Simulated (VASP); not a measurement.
The input files of a VASP run:

**INCAR**
```
SYSTEM = PbSe
PREC = Accurate
ENCUT = 400
EDIFF = 1E-6
NELM = 40
ALGO = Normal
LREAL = .FALSE.
LASPH = .TRUE.
ISMEAR = 0
SIGMA = 0.05
GGA = PE
LMAXMIX = 4
LWAVE = .FALSE.
LCHARG = .FALSE.
ISIF = 2
```

KPOINTS:
```
Automatic mesh
0
Gamma
6 6 6
0 0 0
```

POSCAR:
```
PbSe
1
    0.0000000000     3.1212000000     3.1212000000
    3.1212000000     0.0000000000     3.1212000000
    3.1212000000     3.1212000000     0.0000000000
Pb Se
1 2
Direct
  0.0000000000   0.0000000000   0.0000000000
  0.5000000000   0.5000000000   0.5000000000
  0.5500000000   0.5500000000   0.5500000000
```

POTCAR, in this order: Pb_d Se (PBE.64 set). Program: vasp_std.

Output

standard output:
```
 POSCAR found type information on POSCAR PbSe
 POSCAR found :  2 types and       3 ions
 Reading from existing POTCAR
 Reading from existing POTCAR
 LDA part: xc-table for (Slater+PW92), standard interpolation

 -----------------------------------------------------------------------------
|                                                                             |
|           W    W    AA    RRRRR   N    N  II  N    N   GGGG   !!!           |
|           W    W   A  A   R    R  NN   N  II  NN   N  G    G  !!!           |
|           W    W  A    A  R    R  N N  N  II  N N  N  G       !!!           |
|           W WW W  AAAAAA  RRRRR   N  N N  II  N  N N  G  GGG   !            |
|           WW  WW  A    A  R   R   N   NN  II  N   NN  G    G                |
|           W    W  A    A  R    R  N    N  II  N    N   GGGG   !!!           |
|                                                                             |
|     The distance between some ions is very small. Please check the          |
|     nearest-neighbor list in the OUTCAR file.                               |
|     I HOPE YOU KNOW WHAT YOU ARE DOING!                                     |
|                                                                             |
 -----------------------------------------------------------------------------

 POSCAR, INCAR and KPOINTS ok, starting setup
 WAVECAR not read
 entering main loop
       N       E                     dE             d eps       ncg     rms          rms(c)
DAV:   1     0.768160366606E+03    0.76816E+03   -0.11049E+04  1104   0.135E+03
DAV:   2     0.564834849367E+03   -0.20333E+03   -0.19989E+03  1165   0.346E+02
DAV:   3     0.544484108816E+03   -0.20351E+02   -0.19965E+02  1499   0.113E+02
DAV:   4     0.543800645468E+03   -0.68346E+00   -0.68041E+00  1387   0.228E+01
DAV:   5     0.543774410850E+03   -0.26235E-01   -0.26203E-01  1640   0.417E+00    0.327E+02
DAV:   6     0.549141124447E+03    0.53667E+01   -0.10879E+00  1347   0.660E+00    0.207E+02
DAV:   7     0.552297190586E+03    0.31561E+01   -0.11150E+00  1140   0.108E+01    0.148E+01
DAV:   8     0.552318805725E+03    0.21615E-01   -0.10453E-01  1827   0.270E+00    0.123E+00
DAV:   9     0.552319594295E+03    0.78857E-03   -0.52327E-03  1275   0.509E-01    0.977E-01
DAV:  10     0.552319588889E+03   -0.54055E-05   -0.51150E-04  1494   0.194E-01    0.330E-01
DAV:  11     0.552319619769E+03    0.30879E-04   -0.10868E-04  1435   0.647E-02    0.494E-02
DAV:  12     0.552319621537E+03    0.17682E-05   -0.16363E-05  1563   0.346E-02    0.257E-02
DAV:  13     0.552319623359E+03    0.18225E-05   -0.61711E-07   728   0.888E-03    0.216E-03
DAV:  14     0.552319623319E+03   -0.40091E-07   -0.32051E-07   678   0.388E-03
   1 F= 0.55231962E+03 E0= 0.55232171E+03  d E =-.418261E-02
```

File OUTCAR:
```
------------------------ aborting loop because EDIFF is reached ----------------------------------------
  FORCE on cell =-STRESS in cart. coord.  units (eV):
  Direction    XX          YY          ZZ          XY          YZ          ZX
  --------------------------------------------------------------------------------------
  Total      311.3368421    311.3368421    311.3368421    308.1255517    308.1255517    308.1255517
  in kB     8202.5013030   8202.5013030   8202.5013030   8117.8964295   8117.8964295   8117.8964295
  external PRESSURE =    8202.5013030 kB  Pullay stress =       0.0000000 kB
  volume of cell :       60.81
      direct lattice vectors                 reciprocal lattice vectors
     0.000000000  3.121200000  3.121200000    -0.160194797  0.160194797  0.160194797
     3.121200000  0.000000000  3.121200000     0.160194797 -0.160194797  0.160194797
     3.121200000  3.121200000  0.000000000     0.160194797  0.160194797 -0.160194797
  FREE ENERGIE OF THE ION-ELECTRON SYSTEM (eV)
  ---------------------------------------------------
  free  energy   TOTEN  =       552.3196233193 eV

  energy  without entropy=      552.3238059263  energy(sigma->0) =      552.32171462
```
(Selected blocks of OUTCAR.)

Task: Read the log: what went wrong, and how is it fixed?

Result: The cause: one atom is typed twice, on or next to the same site. The run ends without an error. To mend it, correct POSCAR.
### POSCAR
```
PbSe
1
    0.0000000000     3.1212000000     3.1212000000
    3.1212000000     0.0000000000     3.1212000000
    3.1212000000     3.1212000000     0.0000000000
Pb Se
1 1
Direct
  0.0000000000   0.0000000000   0.0000000000
  0.5000000000   0.5000000000   0.5000000000
```
The mended run (PBE GGA, plane waves, VASP's PBE PAW potentials (set 64)) converges, and its OSZICAR ends with
```
   1 F= -.81997005E+01 E0= -.81997005E+01  d E =-.389246E-12
```
